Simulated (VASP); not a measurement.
Wanted: the native input for a VASP 6.6.1 run.

```
Task                   : electric field gradients
Functional             : PBE
Potentials or basis    : VASP PAW PBE potentials, release 64 (Cs_sv, Al)
Cutoff                 : 520 eV
k mesh                 : 12 × 12 × 1
Occupations            : fermi-dirac, width 0.05 eV
Spin                   : no spin polarisation
Dipole correction      : yes
Further INCAR settings : LREAL = Auto; ALGO = Normal; EDIFF = 1e-08; NBANDS = 42
```

The structure of CsAl16 lies in POSCAR:

```
CsAl16
1.0
    5.7134227920      0.0000000000      0.0000000000
    2.8567113960      4.9479692804      0.0000000000
    0.0000000000      0.0000000000     24.9474852626
Cs Al
1 16
Direct
    0.2533514800      0.0000000000      0.6993684970
    0.0000000000      0.0000000000      0.5811201050
    0.5000000000      0.0000000000      0.5811201050
    0.0000000000      0.5000000000      0.5811201050
    0.5000000000      0.5000000000      0.5811201050
    0.8333333330      0.3333333330      0.4876239050
    0.3333333330      0.3333333330      0.4876239050
    0.8333333330      0.8333333330      0.4876239050
    0.3333333330      0.8333333330      0.4876239050
    0.1666666670      0.1666666670      0.3941277040
    0.6666666670      0.1666666670      0.3941277040
    0.1666666670      0.6666666670      0.3941277040
    0.6666666670      0.6666666670      0.3941277040
    0.0000000000      0.0000000000      0.3006315030
    0.5000000000      0.0000000000      0.3006315030
    0.0000000000      0.5000000000      0.3006315030
    0.5000000000      0.5000000000      0.3006315030
```

These files were run (other wordings do the same):

INCAR

```
ALGO = Normal
DIPOL = 0.5 0.5 0.456
EDIFF = 1E-8
ENCUT = 520
GGA = PE
IDIPOL = 3
ISIF = 2
ISMEAR = -1
KPAR = 4
LASPH = True
LCHARG = False
LDIPOL = True
LEFG = True
LREAL = Auto
LWAVE = False
NBANDS = 42
NELM = 100
PREC = Accurate
SIGMA = 0.05
```

KPOINTS

```
k-points
0
Gamma
  12 12 1
```

Potentials or basis: VASP PAW PBE potentials, release 64 (Cs_sv, Al).

The run is started by

```sh
$ cat potpaw_PBE.64/Cs_sv/POTCAR potpaw_PBE.64/Al/POTCAR > POTCAR
$ mpirun -np 4 vasp_std > vasp.out
```

It gave:

- Largest force: 0.897 eV/Å

Caveat: without QUAD_EFG the Cq values of the log hold for a quadrupole moment of 1 mb, not for the nuclei.

It took 38 min on 4 MPI ranks on Intel(R) Xeon(R) Platinum 8259CL CPU @ 2.50GHz (Skylake/Cascade Lake), with other jobs on the host, peak memory 1.6 GiB a rank.
